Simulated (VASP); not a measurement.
# Input and output of a VASP r²SCAN single-point calculation on Li₃Bi (strained cubic alkali pnictide (D0_3 / full Heusler))

INCAR

```
ISIF = 2
METAGGA = R2SCAN
LASPH = .TRUE.
LCHARG = .FALSE.
PREC = Accurate
IBRION = -1
EDIFF = 1E-7
LWAVE = .FALSE.
ENCUT = 520
SIGMA = 0.01
ISMEAR = 0
NSW = 0
LREAL = .FALSE.
NBANDS = 20
ALGO = Normal
NELM = 120
```

KPOINTS

```
KPOINTS created by Atomic Simulation Environment
0
Gamma
6 6 6
0 0 0
```

KPOINTS_OPT

```
special points
8
Reciprocal
0.0000000000 0.0000000000 0.0000000000 1
0.5000000000 0.0000000000 0.5000000000 1
0.6250000000 0.2500000000 0.6250000000 1
0.3750000000 0.3750000000 0.7500000000 1
0.5000000000 0.5000000000 0.5000000000 1
0.5000000000 0.2500000000 0.7500000000 1
0.0625000000 0.0625000000 0.1145830000 1
0.0000000000 0.5000000000 0.5000000000 1
```

POSCAR

```
Li Bi
 1.0000000000000000
     0.1151918102000000    3.2983516957000001    3.2983516957000001
     3.2983516957000001    0.1151918102000000    3.2983516957000001
     3.2983516957000001    3.2983516957000001    0.1151918102000000
 Li  Bi
   3   1
Cartesian
  1.6811825645532481  1.6811825645532481  1.6811825645532483
  5.0307126370467490  5.0307126370467490  5.0307126370467490
  3.3559476007999978  3.3559476007999978  3.3559476007999978
 -0.0000000000000000  0.0000000000000000 -0.0000000000000000
```

VASP ran with the recommended PBE PAW datasets (24 valence electrons in the cell).

Command

```
mpirun -np 1 vasp_std
```

From OUTCAR

```
k-points           NKPTS =     32   k-points in BZ     NKDIM =     32   number of bands    NBANDS=     20

   NELECT =      24.0000    total number of electrons

   dimension x,y,z NGX =    36 NGY =   36 NGZ =   36
   dimension x,y,z NGXF=    72 NGYF=   72 NGZF=   72

  energy-cutoff  :      520.00
  volume of cell :       68.01
      direct lattice vectors                 reciprocal lattice vectors
     0.115191810  3.298351696  3.298351696    -0.159772423  0.154380819  0.154380819
     3.298351696  0.115191810  3.298351696     0.154380819 -0.159772423  0.154380819
     3.298351696  3.298351696  0.115191810     0.154380819  0.154380819 -0.159772423

 k-points in reciprocal lattice and weights: KPOINTS created by Atomic Simulation Env
   0.00000000  0.00000000  0.00000000       0.005
   0.16666667  0.00000000  0.00000000       0.028
   0.33333333  0.00000000  0.00000000       0.028
   0.50000000  0.00000000  0.00000000       0.014
   0.16666667  0.16666667  0.00000000       0.028
   0.33333333  0.16666667 -0.00000000       0.056
   0.50000000  0.16666667  0.00000000       0.056
  -0.33333333  0.16666667 -0.00000000       0.056
   ...

 E-fermi :   5.1341

 k-point     1 :       0.0000    0.0000    0.0000
  band No.  band energies     occupation
      1     -43.9947      2.00000
      2     -43.0840      2.00000
      3     -43.0737      2.00000
      4     -17.6307      2.00000
      5     -17.6293      2.00000
      6     -17.6293      2.00000
      7     -17.5966      2.00000
      8     -17.5966      2.00000
      9      -6.6454      2.00000
     10       4.5503      2.00000
     11       4.9573      2.00000
     12       4.9573      2.00000
     13       6.8591      0.00000
     14       8.0851      0.00000
     15       8.4037      0.00000
     16       8.4037      0.00000
     17      10.1739      0.00000
     18      10.1739      0.00000
     19      10.4023      0.00000
     20      12.7607      0.00000

 k-point     2 :       0.1667    0.0000    0.0000
  band No.  band energies     occupation
      1     -43.9945      2.00000
      2     -43.0833      2.00000
      3     -43.0743      2.00000
      4     -17.6283      2.00000
      5     -17.6276      2.00000
      6     -17.6274      2.00000
      7     -17.5969      2.00000
      8     -17.5953      2.00000
      9      -6.5054      2.00000
     10       3.1516      2.00000
     11       4.3603      2.00000
     12       4.6377      2.00000
     13       7.1966      0.00000
     14       8.5015      0.00000
     15       8.6085      0.00000
     16       9.4406      0.00000
     17       9.8070      0.00000
     18      10.0236      0.00000
     19      10.8828      0.00000
     20      14.4515      0.00000

 k-point     3 :       0.3333    0.0000    0.0000
  band No.  band energies     occupation
      1     -43.9943      2.00000
      2     -43.0814      2.00000
      3     -43.0762      2.00000
      4     -17.6253      2.00000
      5     -17.6243      2.00000
      6     -17.6237      2.00000
      7     -17.5967      2.00000
      8     -17.5918      2.00000
      9      -6.1837      2.00000
     10       1.2716      2.00000
     11       4.0397      2.00000
     12       4.1925      2.00000
     13       7.1276      0.00000
     14       7.7493      0.00000
     15       7.7557      0.00000
     16      10.7346      0.00000
     17      11.1016      0.00000
     18      11.6027      0.00000
     19      13.5414      0.00000
     20      16.4799      0.00000

 k-point     4 :       0.5000    0.0000    0.0000
  band No.  band energies     occupation
      1     -43.9942      2.00000
      2     -43.0789      2.00000
      3     -43.0788      2.00000
      4     -17.6246      2.00000
      5     -17.6227      2.00000
      6     -17.6218      2.00000
      7     -17.5962      2.00000
      8     -17.5895      2.00000
      9      -5.9941      2.00000
     10       0.5345      2.00000
     11       3.9300      2.00000
     12       4.0221      2.00000
     13       6.9636      0.00000
     14       7.3676      0.00000
     15       7.4529      0.00000
     16      11.3242      0.00000
     17      12.9620      0.00000
     18      13.8419      0.00000
     19      13.9157      0.00000
     20      14.8933      0.00000

 k-point     5 :       0.1667    0.1667    0.0000
  band No.  band energies     occupation
      1     -43.9945      2.00000
      2     -43.0831      2.00000
      3     -43.0745      2.00000
      4     -17.6297      2.00000
      5     -17.6259      2.00000
      6     -17.6256      2.00000
      7     -17.5981      2.00000
      8     -17.5945      2.00000
      9      -6.4650      2.00000
     10       3.4215      2.00000
     11       3.7364      2.00000
     12       4.0024      2.00000
     13       7.8495      0.00000
     14       8.2753      0.00000
     15       8.8664      0.00000
     16       9.5817      0.00000
     17       9.7045      0.00000
     18      11.1249      0.00000
     19      11.1755      0.00000
     20      13.1268      0.00000

 k-point     6 :       0.3333    0.1667   -0.0000
  band No.  band energies     occupation
      1     -43.9943      2.00000
      2     -43.0818      2.00000
      3     -43.0758      2.00000
      4     -17.6276      2.00000
      5     -17.6224      2.00000
      6     -17.6217      2.00000
      7     -17.5982      2.00000
      8     -17.5924      2.00000
      9      -6.2024      2.00000
     10       1.8633      2.00000
     11       3.2218      2.00000
     12       3.6039      2.00000
     13       7.1276      0.00000
     14       8.8371      0.00000
     15       9.1433      0.00000
     16       9.5316      0.00000
     17      11.2118      0.00000
     18      12.1909      0.00000
     19      13.2621      0.00000
     20      15.2957      0.00000

 k-point     7 :       0.5000    0.1667    0.0000
  band No.  band energies     occupation
      1     -43.9941      2.00000
      2     -43.0797      2.00000
      3     -43.0780      2.00000
      4     -17.6249      2.00000
      5     -17.6209      2.00000
      6     -17.6197      2.00000
      7     -17.5962      2.00000
      8     -17.5912      2.00000
      9      -5.9464      2.00000
     10       0.8110      2.00000
     11       3.0214      2.00000
     12       3.2821      2.00000
     13       6.9144      0.00000
     14       8.4191      0.00000
     15       8.8941      0.00000
     16      11.3393      0.00000
     17      12.0539      0.00000
     18      13.1847      0.00000
     19      14.3266      0.00000
     20      15.0222      0.00000

 k-point     8 :      -0.3333    0.1667   -0.0000
  band No.  band energies     occupation
      1     -43.9942      2.00000
      2     -43.0803      2.00000
      3     -43.0773      2.00000
      4     -17.6240      2.00000
      5     -17.6221      2.00000
      6     -17.6214      2.00000
      7     -17.5963      2.00000
      8     -17.5909      2.00000
      9      -6.0020      2.00000
     10       1.0175      2.00000
     11       2.7602      2.00000
     12       3.8319      2.00000
     13       7.0741      0.00000
     14       8.0673      0.00000
     15       8.9515      0.00000
     16      10.5714      0.00000
     17      11.6449      0.00000
     18      12.8209      0.00000
     19      14.3815      0.00000
     20      15.9115      0.00000

 k-point     9 :      -0.1667    0.1667    0.0000
  band No.  band energies     occupation
      1     -43.9944      2.00000
      2     -43.0823      2.00000
      3     -43.0753      2.00000
      4     -17.6257      2.00000
      5     -17.6257      2.00000
      6     -17.6246      2.00000
      7     -17.5976      2.00000
      8     -17.5925      2.00000
      9      -6.2956      2.00000
     10       2.2109      2.00000
     11       3.1902      2.00000
     12       4.5309      2.00000
     13       7.2702      0.00000
     14       8.2446      0.00000
     15       8.7667      0.00000
     16       9.3430      0.00000
     17      10.1214      0.00000
     18      11.7364      0.00000
     19      12.9088      0.00000
     20      15.0493      0.00000

 k-point    10 :       0.3333    0.3333    0.0000
  band No.  band energies     occupation
      1     -43.9942      2.00000
      2     -43.0814      2.00000
      3     -43.0762      2.00000
      4     -17.6293      2.00000
      5     -17.6182      2.00000
      6     -17.6177      2.00000
      7     -17.6005      2.00000
      8     -17.5901      2.00000
      9      -6.0400      2.00000
     10       1.7757      2.00000
     11       2.5595      2.00000
     12       2.8860      2.00000
     13       6.2453      0.00000
     14       8.3860      0.00000
     15      11.1754      0.00000
     16      11.2536      0.00000
     17      12.0929      0.00000
     18      14.0081      0.00000
     19      14.1465      0.00000
     20      14.3585      0.00000

 ...

  Total        1.4307290      1.4307290      1.4307290     -0.8180090     -0.8180090     -0.8180090
  in kB       33.7058958     33.7058958     33.7058958    -19.2711033    -19.2711033    -19.2711033
  external PRESSURE =      33.7058958 kB  Pullay stress =       0.0000000 kB

 POSITION                                       TOTAL-FORCE (eV/Angst)
 -----------------------------------------------------------------------------------
      1.68118      1.68118      1.68118         0.021582      0.021582      0.021582
      5.03071      5.03071      5.03071        -0.021582     -0.021582     -0.021582
      3.35595      3.35595      3.35595        -0.000000     -0.000000     -0.000000
      0.00000      0.00000      0.00000        -0.000000      0.000000     -0.000000
 -----------------------------------------------------------------------------------
    total drift:                                0.000000      0.000000      0.000000

  FREE ENERGIE OF THE ION-ELECTRON SYSTEM (eV)
  ---------------------------------------------------
  free  energy   TOTEN  =       -68.1146488325 eV

  energy  without entropy=      -68.1146488325  energy(sigma->0) =      -68.11464883
```

The gap between bands v and c is 0.74 eV, the least direct gap is 1.90 eV and the pressure is 3.4 GPa. The largest force is 0.04 eV/Å.

Band v is the last that the valence electrons fill when counted band by band, and c is the next.

The run took about 2.3 min on one core of a shared host (Intel Xeon Platinum 8488C) and held 0.23 GiB at most.
